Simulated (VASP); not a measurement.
Computed with PBE GGA, VASP's PBE PAW potentials (set 64) (plane waves; VASP).

Input for VASP

**KPOINTS**
```
Regular mesh
0
Gamma
  7 7 4
0 0 0
```

POSCAR:
```
Sr(ZnSb)2
1
    4.5128600000     0.0000000000     0.0000000000
   -2.2564300000     3.9082510000     0.0000000000
    0.0000000000     0.0000000000     7.7399000000
Sr Zn Sb
1 2 2
Direct
  0.0000000000   0.0000000000   0.0000000000
  0.6666670000   0.3333330000   0.3661500000
  0.3333330000   0.6666670000   0.6338500000
  0.3333330000   0.6666670000   0.2720300000
  0.6666670000   0.3333330000   0.7279700000
```

**INCAR**
```
! general
SYSTEM  = Sr(ZnSb)2
PREC    = Accurate
ENCUT   = 400
LREAL   = F
LASPH   = T
NELECT  = 44.1

! electronic loop
EDIFF   = 1E-6
NELM    = 100
ALGO    = Normal
LMAXMIX = 4

! smearing
ISMEAR  = 0
SIGMA   = 0.05

! functional
GGA     = PE

! ions
ISIF    = 2

! output
LWAVE   = F
LCHARG  = F
```

POTCAR, in this order: Sr_sv Zn Sb (PBE.64 set). Program: vasp_std.

Task: What will the output report for the number of irreducible k-points (NKPTS), number of bands (NBANDS), largest plane-wave count, number of space-group operations, FFT grid (NGX, NGY, NGZ)?

Result: 
The number of irreducible k-points (NKPTS) is 28. The number of bands (NBANDS) comes out as 26 and the largest plane-wave count is 2515. The number of space-group operations is 12 and the FFT grid (NGX, NGY, NGZ) is 30 × 30 × 50.

The structure comes from a computed database's SrZn2Sb2 entry (P-3m1); how it stands against other phases isn't given here. The cell was not relaxed at this level. The run is one of a series of settings (ISMEAR = 0, NELECT = 44.1, SIGMA = 0.05 against the base run), some of them coarse on purpose.
